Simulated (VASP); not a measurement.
Input for VASP

**INCAR**
```
SYSTEM = Cr2Se3
PREC = Accurate
ENCUT = 400
EDIFF = 1E-6
NELM = 100
ALGO = Normal
LREAL = .FALSE.
LASPH = .TRUE.
ISMEAR = 0
SIGMA = 1.5
GGA = PE
LMAXMIX = 4
ISPIN = 2
MAGMOM = 3.0 3.0 0.0 0.0 0.0
LORBIT = 10
LWAVE = .FALSE.
LCHARG = .FALSE.
ISIF = 2
```

KPOINTS:
```
Automatic mesh
0
Gamma
5 5 3
0 0 0
```

File POSCAR:
```
Cr2Se3
1
    4.1278610000     0.0000000000     0.0000000000
   -2.0639300000     3.5748320000     0.0000000000
    0.0000000000     0.0000000000     6.4318320000
Cr Se
2 3
Direct
  0.3333330000   0.6666670000   0.2467000000
  0.6666670000   0.3333330000   0.7533000000
  0.0000000000   0.0000000000   0.0000000000
  0.3333330000   0.6666670000   0.6470000000
  0.6666670000   0.3333330000   0.3530000000
```

POTCAR, in this order: Cr_pv Se (PBE.64 set). Program: vasp_std.

### Question
What happens when VASP runs on this input?

### Answer
There is a fault: SIGMA is far too large. The run ends without an error. Against the sound run, the energy per atom (σ→0) increases by 0.183 eV/atom; the pressure decreases by 1.56 GPa; the largest force falls by 0.102 eV/Å; the cell moment falls by 2.58 μB.

standard output:
```
 POSCAR found type information on POSCAR CrSe
 POSCAR found :  2 types and       5 ions
 Reading from existing POTCAR
 Reading from existing POTCAR
 LDA part: xc-table for (Slater+PW92), standard interpolation
 POSCAR, INCAR and KPOINTS ok, starting setup
 WAVECAR not read
 entering main loop
       N       E                     dE             d eps       ncg     rms          rms(c)
DAV:   1     0.346437205255E+03    0.34644E+03   -0.19654E+04  1488   0.123E+03
DAV:   2    -0.413479195556E+01   -0.35057E+03   -0.33843E+03  1416   0.360E+02
DAV:   3    -0.342707720696E+02   -0.30136E+02   -0.28494E+02  1764   0.975E+01
DAV:   4    -0.353007474984E+02   -0.10300E+01   -0.10058E+01  1532   0.160E+01
DAV:   5    -0.353263801589E+02   -0.25633E-01   -0.25368E-01  1812   0.251E+00    0.186E+01
DAV:   6    -0.390328177970E+02   -0.37064E+01   -0.69880E+01  1696   0.572E+01    0.267E+01
DAV:   7    -0.323316528284E+02    0.67012E+01   -0.36193E+01  1620   0.536E+01    0.621E+00
DAV:   8    -0.323302632601E+02    0.13896E-02   -0.26595E+00  1436   0.913E+00    0.253E+00
DAV:   9    -0.323274144887E+02    0.28488E-02   -0.15915E-01  1644   0.262E+00    0.988E-01
DAV:  10    -0.323248939008E+02    0.25206E-02   -0.16300E-02  1496   0.110E+00    0.442E-01
DAV:  11    -0.323248201595E+02    0.73741E-04   -0.26374E-03  1768   0.360E-01    0.132E-01
DAV:  12    -0.323250227043E+02   -0.20254E-03   -0.49447E-04  1532   0.144E-01    0.579E-02
DAV:  13    -0.323250377104E+02   -0.15006E-04   -0.40552E-05  1552   0.470E-02    0.302E-02
DAV:  14    -0.323250471450E+02   -0.94346E-05   -0.21811E-05  1548   0.261E-02    0.116E-02
DAV:  15    -0.323250504807E+02   -0.33357E-05   -0.61156E-06  1432   0.151E-02    0.668E-03
DAV:  16    -0.323250518815E+02   -0.14009E-05   -0.21894E-06  1104   0.856E-03    0.425E-03
DAV:  17    -0.323250523520E+02   -0.47051E-06   -0.42557E-07   672   0.365E-03

 -----------------------------------------------------------------------------
|                                                                             |
|           W    W    AA    RRRRR   N    N  II  N    N   GGGG   !!!           |
|           W    W   A  A   R    R  NN   N  II  NN   N  G    G  !!!           |
|           W    W  A    A  R    R  N N  N  II  N N  N  G       !!!           |
|           W WW W  AAAAAA  RRRRR   N  N N  II  N  N N  G  GGG   !            |
|           WW  WW  A    A  R   R   N   NN  II  N   NN  G    G                |
|           W    W  A    A  R    R  N    N  II  N    N   GGGG   !!!           |
|                                                                             |
|     Your highest band is occupied at some k-points! Unless you are          |
|     performing a calculation for an insulator or semiconductor, without     |
|     unoccupied bands, you have included TOO FEW BANDS!! Please increase     |
|     the parameter NBANDS in file INCAR to ensure that the highest band      |
|     is unoccupied at all k-points. It is always recommended to include      |
|     a few unoccupied bands to accelerate the convergence of                 |
|     molecular-dynamics runs (even for insulators or semiconductors),        |
|     since the presence of unoccupied bands improves wavefunction            |
|     prediction and helps to suppress 'band-crossings'.                      |
|                                                                             |
 -----------------------------------------------------------------------------

   1 F= -.32325052E+02 E0= -.29497921E+02  d E =-.565426E+01  mag=     3.4168
```

OUTCAR:
```
------------------------ aborting loop because EDIFF is reached ----------------------------------------
  FORCE on cell =-STRESS in cart. coord.  units (eV):
  Direction    XX          YY          ZZ          XY          YZ          ZX
  --------------------------------------------------------------------------------------
  Total        0.9078414      0.9078412      2.6472520      0.0000001      0.0000000      0.0000000
  in kB       15.3251661     15.3251619     44.6879548      0.0000021      0.0000000      0.0000000
  external PRESSURE =      25.1127610 kB  Pullay stress =       0.0000000 kB
  volume of cell :       94.91
      direct lattice vectors                 reciprocal lattice vectors
     4.127861000  0.000000000  0.000000000     0.242256219  0.139866679  0.000000000
    -2.063930000  3.574832000  0.000000000     0.000000000  0.279733425  0.000000000
     0.000000000  0.000000000  6.431832000     0.000000000  0.000000000  0.155476698
 POSITION                                       TOTAL-FORCE (eV/Angst)
 -----------------------------------------------------------------------------------
     -0.00000      2.38322      1.58673         0.000000     -0.000000     -0.434004
      2.06393      1.19161      4.84510        -0.000000      0.000000      0.434004
      0.00000      0.00000      0.00000        -0.000000      0.000000      0.000000
     -0.00000      2.38322      4.16140        -0.000000      0.000000      0.113482
      2.06393      1.19161      2.27044         0.000000      0.000000     -0.113482
 -----------------------------------------------------------------------------------
    total drift:                                0.000000     -0.000000      0.000000
  FREE ENERGIE OF THE ION-ELECTRON SYSTEM (eV)
  ---------------------------------------------------
  free  energy   TOTEN  =       -32.3250523520 eV

  energy  without entropy=      -26.6707895058  energy(sigma->0) =      -29.49792093

 total charge

# of ion       s       p       d       tot
------------------------------------------
    1        0.258   6.202   4.156  10.616
    2        0.258   6.202   4.156  10.616
    3        1.482   2.252   0.036   3.770
    4        1.474   2.339   0.071   3.884
    5        1.474   2.339   0.071   3.884
--------------------------------------------------
tot          4.946  19.333   8.491  32.770

 magnetization (x)

# of ion       s       p       d       tot
------------------------------------------
    1        0.023   0.020   1.671   1.715
    2        0.023   0.020   1.671   1.715
    3        0.006  -0.074   0.005  -0.063
    4        0.001  -0.094   0.009  -0.084
    5        0.001  -0.094   0.009  -0.084
--------------------------------------------------
tot          0.055  -0.222   3.366   3.198
```
(Selected blocks of OUTCAR.)

To mend it, set SIGMA = 0.05.

The mended run (PBE GGA, plane waves, VASP's PBE PAW potentials (set 64)) converges, and its OSZICAR ends with
```
   1 F= -.30411900E+02 E0= -.30411090E+02  d E =-.162060E-02  mag=     6.0000
```

The structure was generated: Cr2Se3 was put into the A-La2O3 type (P-3m1), which need not be its known phase. The cell was not relaxed at this level. Only ferromagnetic starting moments were tried. The warning about the highest band comes from the large smearing, which spreads electrons into the top bands: with SIGMA = 0.05 and the same number of bands it doesn't appear.
